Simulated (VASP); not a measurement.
Given:

```
CELL_PARAMETERS angstrom
      4.69467     0.00000     0.00000
     -2.34733     4.06570     0.00000
      0.00000     0.00000    30.42194
ATOMIC_POSITIONS crystal
  Ta 0.00000 0.00000 0.26375
  Ta 0.66667 0.33333 0.29525
  Ta 0.33333 0.66667 0.32675
  Ta 0.00000 0.00000 0.35825
  Ta 0.66667 0.33333 0.38975
  Ta 0.33333 0.66667 0.42125
  Ta 0.00000 0.00000 0.45275
  Ta 0.66667 0.33333 0.48425
  Ta 0.33333 0.66667 0.51575
  Ta 0.00000 0.00000 0.54725
  Ta 0.66667 0.33333 0.57875
  Ta 0.33333 0.66667 0.61025
  Ta 0.00000 0.00000 0.64175
  Ta 0.66667 0.33333 0.67325
  Ta 0.33333 0.66667 0.70475
  Ta 0.00000 0.00000 0.73625
```

Computed with PBE GGA, VASP's PBE PAW potentials (set 64) (plane waves; VASP). Numerical set-up: PREC = Normal, EDIFF = 1E-5, 400 eV cut-off, 7×7×1 Γ-centred mesh, first-order Methfessel-Paxton smearing of 0.10 eV, potentials Ta_pv.

**Question.** The ions are relaxed. Which structure does the run end with?

**Answer.** 
```
CELL_PARAMETERS angstrom
      4.69467     0.00000     0.00000
     -2.34733     4.06570     0.00000
      0.00000     0.00000    30.42194
ATOMIC_POSITIONS crystal
  Ta 0.00000 0.00000 0.27374
  Ta 0.66667 0.33333 0.29833
  Ta 0.33333 0.66667 0.32357
  Ta 0.00000 0.00000 0.36001
  Ta 0.66667 0.33333 0.39001
  Ta 0.33333 0.66667 0.42037
  Ta 0.00000 0.00000 0.45299
  Ta 0.66667 0.33333 0.48391
  Ta 0.33333 0.66667 0.51609
  Ta 0.00000 0.00000 0.54701
  Ta 0.66667 0.33333 0.57963
  Ta 0.33333 0.66667 0.60999
  Ta 0.00000 0.00000 0.63999
  Ta 0.66667 0.33333 0.67643
  Ta 0.33333 0.66667 0.70167
  Ta 0.00000 0.00000 0.72626
```

**Question.** How much energy does the relaxation gain?

**Answer.** The energy (σ→0) changes by -50.5 meV/atom, in 17 ionic steps.

| step | E(σ→0) (eV) | max force (eV/Å) | pressure (GPa) | volume (Å³) |
|---|---|---|---|---|
| 1 | -181.6802 | 1.959 | -2.88 | 580.67 |
| 2 | -182.1705 | 1.252 | -2.34 | 580.67 |
| 3 | -182.3792 | 0.795 | -1.45 | 580.67 |
| 4 | -182.3795 | 0.734 | -1.50 | 580.67 |
| 5 | -182.4461 | 0.281 | -1.42 | 580.67 |
| 6 | -182.4543 | 0.212 | -1.37 | 580.67 |
| 7 | -182.4659 | 0.120 | -1.28 | 580.67 |
| 8 | -182.4691 | 0.115 | -1.20 | 580.67 |
| 9 | -182.4741 | 0.089 | -1.10 | 580.67 |
| 10 | -182.4773 | 0.118 | -0.97 | 580.67 |
| 11 | -182.4775 | 0.145 | -0.93 | 580.67 |
| 12 | -182.4815 | 0.107 | -0.83 | 580.67 |
| 13 | -182.4850 | 0.068 | -0.67 | 580.67 |
| 14 | -182.4853 | 0.069 | -0.61 | 580.67 |
| 15 | -182.4869 | 0.041 | -0.57 | 580.67 |
| 16 | -182.4871 | 0.055 | -0.55 | 580.67 |
| 17 | -182.4876 | 0.020 | -0.51 | 580.67 |

The cell is a thin slab with vacuum, built from Ta (bcc): (111) face.
